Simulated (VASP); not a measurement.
Computed with PBE GGA, VASP's PBE PAW potentials (set 64) (plane waves; VASP 6.6.1).

A VASP calculation is set up with these files.

KPOINTS:
```
Automatic mesh
0
Gamma
6 6 6
0 0 0
```

### POSCAR
```
SrCl2
1
    0.0000000000     3.4171450545     3.5228299531
    3.4171450545     0.0000000000     3.5228299531
    3.4171450545     3.4171450545     0.0000000000
Sr Cl
1 2
Direct
  0.0000000000   0.0000000000   0.0000000000
  0.2500000000   0.2500000000   0.2500000000
  0.7500000000   0.7500000000   0.7500000000
```

**INCAR**
```
ALGO = Normal
EDIFF = 1E-7
EDIFFG = -0.01
ENCUT = 480
GGA = PE
IBRION = 2
ISIF = 2
ISMEAR = 0
LASPH = .True.
LCHARG = .False.
LMAXMIX = 4
LREAL = .False.
LWAVE = .False.
NELM = 100
NSW = 30
PREC = Accurate
SIGMA = 0.05
SYSTEM = SrCl2
```

POTCAR, in this order: Sr_sv Cl (PBE.64 set). Program: vasp_std.

The resulting files:

**OUTCAR**
```
 ion  position               nearest neighbor table
   1  0.000  0.000  0.000-   3 2.99   3 2.99   3 2.99   2 2.99   3 2.99   2 2.99   2 2.99   2 2.99
  LATTYP: Found a body centered tetragonal cell.
 ALAT       =     4.8325728807
 C/A-ratio  =     1.4579521262
 Subroutine PRICEL returns:
 Original cell was already a primitive cell.
 Subroutine GETGRP returns: Found 16 space group operations
The static configuration has the point symmetry D_4h.
The dynamic configuration has the point symmetry D_4h.
 Subroutine INISYM returns: Found 16 space group operations
 Subroutine IBZKPT returns following result:
 Found     30 irreducible k-points:

 Following reciprocal coordinates:
            Coordinates               Weight
  0.000000  0.000000  0.000000      1.000000
  0.166667  0.000000  0.000000      8.000000
  0.333333  0.000000  0.000000      8.000000
  0.500000  0.000000  0.000000      4.000000
  0.166667  0.166667  0.000000      2.000000
  0.333333  0.166667  0.000000      8.000000
  0.500000  0.166667  0.000000      8.000000
 -0.333333  0.166667  0.000000      8.000000
 -0.166667  0.166667  0.000000      4.000000
  0.333333  0.333333  0.000000      2.000000
  0.500000  0.333333  0.000000      8.000000
 -0.333333  0.333333  0.000000      4.000000
  0.500000  0.500000  0.000000      1.000000
  0.166667  0.000000  0.166667      4.000000
  0.333333  0.000000  0.166667     16.000000
  0.500000  0.000000  0.166667     16.000000
 -0.333333 -0.000000  0.166667     16.000000
 -0.166667  0.000000  0.166667      8.000000
  0.500000  0.333333  0.166667      8.000000
 -0.333333  0.333333  0.166667     16.000000
 -0.166667  0.333333  0.166667      8.000000
 -0.333333  0.500000  0.166667      4.000000
  0.333333  0.000000  0.333333      4.000000
  0.500000  0.000000  0.333333     16.000000
...
```

**OSZICAR**
```
       N       E                     dE             d eps       ncg     rms          rms(c)
DAV:   1     0.151181469157E+03    0.15118E+03   -0.11414E+04   960   0.128E+03
DAV:   2    -0.413211746171E+01   -0.15531E+03   -0.15138E+03  1296   0.247E+02
DAV:   3    -0.127124072178E+02   -0.85803E+01   -0.85740E+01  1328   0.632E+01
DAV:   4    -0.130107530097E+02   -0.29835E+00   -0.29828E+00  1696   0.936E+00
DAV:   5    -0.130130964967E+02   -0.23435E-02   -0.23434E-02  1376   0.747E-01    0.140E+01
DAV:   6    -0.127277751869E+02    0.28532E+00   -0.74034E-01  1304   0.504E+00    0.907E+00
DAV:   7    -0.127386403707E+02   -0.10865E-01   -0.45760E-01  1424   0.432E+00    0.197E+00
DAV:   8    -0.127414775851E+02   -0.28372E-02   -0.66493E-02  1216   0.153E+00    0.341E-01
DAV:   9    -0.127429079065E+02   -0.14303E-02   -0.23027E-03  1368   0.312E-01    0.128E-01
DAV:  10    -0.127442125469E+02   -0.13046E-02   -0.11367E-03  1096   0.223E-01    0.357E-02
DAV:  11    -0.127442976409E+02   -0.85094E-04   -0.11561E-04  1496   0.616E-02    0.407E-02
DAV:  12    -0.127443043843E+02   -0.67434E-05   -0.12931E-05  1240   0.206E-02    0.153E-02
DAV:  13    -0.127443079824E+02   -0.35981E-05   -0.97641E-06  1216   0.174E-02    0.455E-03
DAV:  14    -0.127443078701E+02    0.11231E-06   -0.40431E-07  1240   0.429E-03    0.337E-03
DAV:  15    -0.127443078424E+02    0.27753E-07   -0.36929E-08  1120   0.134E-03
   1 F= -.12744308E+02 E0= -.12744308E+02  d E =-.127443E+02
```

### OUTCAR
```
------------------------ aborting loop because EDIFF is reached ----------------------------------------
  FORCE on cell =-STRESS in cart. coord.  units (eV):
  Direction    XX          YY          ZZ          XY          YZ          ZX
  --------------------------------------------------------------------------------------
  Total        1.4833070      1.4833070      0.6481926      0.0000000      0.0000000      0.0000000
  in kB       28.8863800     28.8863800     12.6231034      0.0000000      0.0000000      0.0000000
  external PRESSURE =      23.4652878 kB  Pullay stress =       0.0000000 kB
  volume of cell :       82.27
      direct lattice vectors                 reciprocal lattice vectors
     0.000000000  3.417145055  3.522829953    -0.146320976  0.146320976  0.141931347
     3.417145055  0.000000000  3.522829953     0.146320976 -0.146320976  0.141931347
     3.417145055  3.417145055  0.000000000     0.146320976  0.146320976 -0.141931347
 POSITION                                       TOTAL-FORCE (eV/Angst)
 -----------------------------------------------------------------------------------
      0.00000      0.00000      0.00000         0.000000      0.000000     -0.000000
      1.70857      1.70857      1.76141         0.000000      0.000000     -0.000000
      5.12572      5.12572      5.28424        -0.000000     -0.000000      0.000000
 -----------------------------------------------------------------------------------
    total drift:                                0.000000      0.000000      0.000000
  FREE ENERGIE OF THE ION-ELECTRON SYSTEM (eV)
  ---------------------------------------------------
  free  energy   TOTEN  =       -12.7443078424 eV

  energy  without entropy=      -12.7443078424  energy(sigma->0) =      -12.74430784

 reached required accuracy - stopping structural energy minimisation
```
(Selected blocks of OUTCAR.)

OUTCAR:
```
 val. band max:        0.4342655819   @ k =   0.5000   0.0000   0.5000

 cond. band min:       5.7815966342   @ k =   0.0000   0.0000   0.0000


 Fermi energy:         0.7437828684

 k-point     1 :       0.0000    0.0000    0.0000
  band No.  band energies     occupation
      1     -32.4249      2.00000
      2     -14.4327      2.00000
      3     -14.4327      2.00000
      4     -14.4252      2.00000
      5     -13.0410      2.00000
      6     -12.1202      2.00000
      7      -1.9004      2.00000
      8      -1.9004      2.00000
      9      -1.8092      2.00000
     10      -0.1390      2.00000
     11       0.0982      2.00000
     12       0.0982      2.00000
     13       5.7816      0.00000
     14       6.3863      0.00000
     15       6.5523      0.00000
     16       9.3602      0.00000

 k-point     2 :       0.1667    0.0000    0.0000
  band No.  band energies     occupation
      1     -32.4239      2.00000
      2     -14.5414      2.00000
      3     -14.4363      2.00000
      4     -14.4321      2.00000
      5     -12.8634      2.00000
      6     -12.1816      2.00000
      7      -1.7872      2.00000
      8      -1.7560      2.00000
      9      -1.6533      2.00000
     10      -0.3644      2.00000
     11      -0.1476      2.00000
     12      -0.0708      2.00000
     13       6.3334      0.00000
     14       6.6781      0.00000
     15       6.7557      0.00000
     16       8.4489      0.00000

 k-point     3 :       0.3333    0.0000    0.0000
  band No.  band energies     occupation
      1     -32.4220      2.00000
      2     -14.7073      2.00000
      3     -14.4436      2.00000
      4     -14.4410      2.00000
      5     -12.6336      2.00000
      6     -12.2239      2.00000
      7      -1.4988      2.00000
      8      -1.4954      2.00000
      9      -1.2874      2.00000
     10      -0.8593      2.00000
     11      -0.5131      2.00000
     12      -0.4452      2.00000
     13       6.9536      0.00000
...
```

The compound is SrCl2 in the fluorite structure. This cell was strained or had an atom moved on purpose.
